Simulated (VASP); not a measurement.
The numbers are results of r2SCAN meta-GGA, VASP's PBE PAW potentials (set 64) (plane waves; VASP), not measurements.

Gaps are without spin-orbit coupling.

Problem. Order these relaxed crystals by band gap, smallest first: CaC2, C2/m (12); KMnF3, Pm-3m (221), set ferromagnetic (not its antiferromagnetic ground state); Al2O3, Pnnm (58), a hypothetical low-density polymorph, not corundum; RuSi, P2_13 (198).

Solution. RuSi, P2_13 (198) (0.31 eV), KMnF3, Pm-3m (221) (2.03 eV), CaC2, C2/m (12) (2.65 eV), Al2O3, Pnnm (58) (4.10 eV)
